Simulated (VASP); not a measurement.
These are LDA (Ceperley-Alder, Perdew-Zunger) with spin-orbit coupling, VASP's LDA PAW potentials (set 64) (plane waves; VASP 6.6.1) values and carry that method's errors.

The input files of a VASP run:

File KPOINTS:
```
Automatic mesh
0
Gamma
7 7 7
0 0 0
```

INCAR:
```
SYSTEM = ZnRuO3
PREC = Accurate
ENCUT = 400
EDIFF = 1E-6
NELM = 100
ALGO = Normal
LREAL = .FALSE.
LASPH = .TRUE.
ISMEAR = -1
SIGMA = 0.136
LMAXMIX = 4
LWAVE = .FALSE.
LCHARG = .FALSE.
ISIF = 2
LSORBIT = .TRUE.
LNONCOLLINEAR = .TRUE.
MAGMOM = 0.0 0.0 0.0 0.0 0.0 0.0 0.0 0.0 0.0 0.0 0.0 0.0 0.0 0.0 0.0
GGA_COMPAT = .FALSE.
LORBIT = 11
```

### POSCAR
```
ZnRuO3
1
    3.6116620000     0.0000000000     0.0000000000
    0.0000000000     3.6116620000     0.0000000000
    0.0000000000     0.0000000000     3.6950360000
Ru Zn O
1 1 3
Direct
  0.5000000000   0.5000000000   0.4517000000
  0.0000000000   0.0000000000   0.0000000000
  0.5000000000   0.5000000000   0.8973000000
  0.5000000000   0.0000000000   0.3785000000
  0.0000000000   0.5000000000   0.3785000000
```

POTCAR, in this order: Ru_pv Zn O (LDA.64 set). Program: vasp_ncl.

The run wrote:

**OSZICAR**
```
       N       E                     dE             d eps       ncg     rms          rms(c)
DAV:   1     0.526828253757E+03    0.52683E+03   -0.20224E+04  7472   0.185E+03
DAV:   2     0.311526721037E+02   -0.49568E+03   -0.47942E+03  7704   0.542E+02
DAV:   3    -0.351503077356E+02   -0.66303E+02   -0.63984E+02  8232   0.194E+02
DAV:   4    -0.384014876719E+02   -0.32512E+01   -0.31932E+01  8172   0.431E+01
DAV:   5    -0.384723853298E+02   -0.70898E-01   -0.70698E-01  8688   0.629E+00    0.653E+01
DAV:   6    -0.326702730959E+02    0.58021E+01   -0.37109E+01 10320   0.754E+01    0.230E+01
DAV:   7    -0.323111165341E+02    0.35916E+00   -0.13199E+01  8480   0.415E+01    0.211E+01
DAV:   8    -0.319767985825E+02    0.33432E+00   -0.23271E+00  9276   0.233E+01    0.845E+00
DAV:   9    -0.319478333759E+02    0.28965E-01   -0.19417E-01  9872   0.973E+00    0.107E+00
DAV:  10    -0.319497311110E+02   -0.18977E-02   -0.30622E-02  8016   0.132E+00    0.291E-01
DAV:  11    -0.319497141138E+02    0.16997E-04   -0.13254E-03  9704   0.507E-01    0.144E-01
DAV:  12    -0.319497027291E+02    0.11385E-04   -0.25830E-04  9804   0.187E-01    0.392E-02
DAV:  13    -0.319496950605E+02    0.76686E-05   -0.45905E-05  8848   0.734E-02    0.157E-02
DAV:  14    -0.319496947748E+02    0.28570E-06   -0.89229E-06  8992   0.250E-02
   1 F= -.31949695E+02 E0= -.31851287E+02  d E =-.196815E+00  mag=    -0.0000    -0.0000     0.0000
```

### OUTCAR
```
------------------------ aborting loop because EDIFF is reached ----------------------------------------
  FORCE on cell =-STRESS in cart. coord.  units (eV):
  Direction    XX          YY          ZZ          XY          YZ          ZX
  --------------------------------------------------------------------------------------
  Total       10.9294590     10.9294590     13.5367388      0.0000000      0.0000000      0.0000000
  in kB      363.3091827    363.3091827    449.9784945      0.0000000      0.0000000      0.0000000
  external PRESSURE =     392.1989533 kB  Pullay stress =       0.0000000 kB
  volume of cell :       48.20
      direct lattice vectors                 reciprocal lattice vectors
     3.611662000  0.000000000  0.000000000     0.276880838  0.000000000  0.000000000
     0.000000000  3.611662000  0.000000000     0.000000000  0.276880838  0.000000000
     0.000000000  0.000000000  3.695036000     0.000000000  0.000000000  0.270633358
 POSITION                                       TOTAL-FORCE (eV/Angst)
 -----------------------------------------------------------------------------------
      1.80583      1.80583      1.66905        -0.000000      0.000000     -7.807437
      0.00000      0.00000      0.00000        -0.000000      0.000000      0.697975
      1.80583      1.80583      3.31556        -0.000000     -0.000000      7.825717
      1.80583      0.00000      1.39857        -0.000000     -0.000000     -0.358127
      0.00000      1.80583      1.39857         0.000000     -0.000000     -0.358127
 -----------------------------------------------------------------------------------
    total drift:                                0.000000     -0.000000      0.000241
  FREE ENERGIE OF THE ION-ELECTRON SYSTEM (eV)
  ---------------------------------------------------
  free  energy   TOTEN  =       -31.9496947748 eV

  energy  without entropy=      -31.7528797079  energy(sigma->0) =      -31.85128724

 total charge

# of ion       s       p       d       tot
------------------------------------------
    1        0.481   6.613   6.112  13.206
    2        0.555   0.214   9.827  10.596
    3        1.609   3.508   0.000   5.117
    4        1.598   3.514   0.000   5.112
    5        1.598   3.514   0.000   5.112
--------------------------------------------------
tot          5.841  17.363  15.939  39.142

 magnetization (x)

# of ion       s       p       d       tot
------------------------------------------
    1        0.000   0.000  -0.000  -0.000
    2        0.000   0.000  -0.000  -0.000
    3        0.000   0.000   0.000   0.000
    4        0.000   0.000   0.000   0.000
    5       -0.000   0.000   0.000   0.000
--------------------------------------------------
tot         -0.000   0.000  -0.000  -0.000

 magnetization (y)

# of ion       s       p       d       tot
------------------------------------------
    1        0.000   0.000   0.000   0.000
    2        0.000   0.000   0.000   0.000
    3        0.000   0.000   0.000   0.000
    4        0.000   0.000   0.000   0.000
    5        0.000   0.000   0.000   0.000
--------------------------------------------------
tot          0.000   0.000   0.000   0.000

 magnetization (z)

# of ion       s       p       d       tot
------------------------------------------
    1        0.000   0.000   0.000   0.000
    2        0.000   0.000   0.000   0.000
    3        0.000   0.000   0.000   0.000
    4       -0.000   0.000   0.000  -0.000
    5       -0.000   0.000   0.000  -0.000
--------------------------------------------------
tot         -0.000   0.000   0.000   0.000

 Ion:    1  E_soc:     -0.2712279

 Ion:    2  E_soc:     -0.0063787

 Ion:    3  E_soc:     -0.0004268

 Ion:    4  E_soc:     -0.0003313

 Ion:    5  E_soc:     -0.0003313
```
(Selected blocks of OUTCAR.)

OUTCAR:
```
 val. band max:        7.1077218497   @ k =   0.2857   0.1429   0.4286

 cond. band min:       7.1872571456   @ k =   0.4286   0.1429   0.0000


 Fermi energy:         7.1463187319

 k-point     1 :       0.0000    0.0000    0.0000
  band No.  band energies     occupation
      1     -39.8766      1.00000
      2     -39.8766      1.00000
      3     -36.7568      1.00000
      4     -36.7568      1.00000
      5     -36.4438      1.00000
      6     -36.4438      1.00000
      7     -14.2078      1.00000
      8     -14.2078      1.00000
      9     -12.9511      1.00000
     10     -12.9511      1.00000
     11     -12.7647      1.00000
     12     -12.7647      1.00000
     13      -0.4182      1.00000
     14      -0.4182      1.00000
     15      -0.2915      1.00000
     16      -0.2915      1.00000
     17      -0.2051      1.00000
     18      -0.2051      1.00000
     19       0.0236      1.00000
     20       0.0236      1.00000
     21       0.3304      1.00000
     22       0.3304      1.00000
     23       0.7084      1.00000
     24       0.7084      1.00000
     25       0.8640      1.00000
     26       0.8640      1.00000
     27       0.9446      1.00000
     28       0.9446      1.00000
     29       1.3880      1.00000
     30       1.3880      1.00000
     31       1.4635      1.00000
     32       1.4635      1.00000
     33       2.5057      1.00000
     34       2.5057      1.00000
     35       2.9640      1.00000
     36       2.9640      1.00000
     37       3.4175      1.00000
     38       3.4175      1.00000
     39       3.4600      1.00000
     40       3.4600      1.00000
     41       4.0035      1.00000
     42       4.0035      1.00000
     43       5.4694      1.00000
     44       5.4694      1.00000
     45       6.1976      0.99907
     46       6.1976      0.99907
     47       6.3369      0.99741
     48       6.3369      0.99741
     49       8.7719      0.00001
     50       8.7719      0.00001
     51       9.1021      0.00000
...
```

At this cut-off the stress carries a Pulay error, which pulls relaxed volumes low.

The structure was generated: ZnRuO3 was put into an ordered model structure, which need not be its known phase. Neither the cell nor the positions were relaxed at this level. All moments started at zero and the run stayed non-magnetic; no magnetic state was tried. The result is a metal: the "val. band max" and "cond. band min" are only the levels on the k-mesh next to the Fermi energy, not the edges of a gap. The run is one of a series of settings (GGA_COMPAT = .FALSE., LNONCOLLINEAR = .TRUE., LSORBIT = .TRUE., MAGMOM = 0.0 0.0 0.0 0.0 0.0 0.0 0.0 0.0 0.0 0.0 0.0 0.0 0.0 0.0 0.0, program vasp_ncl against the base run), some of them coarse on purpose.
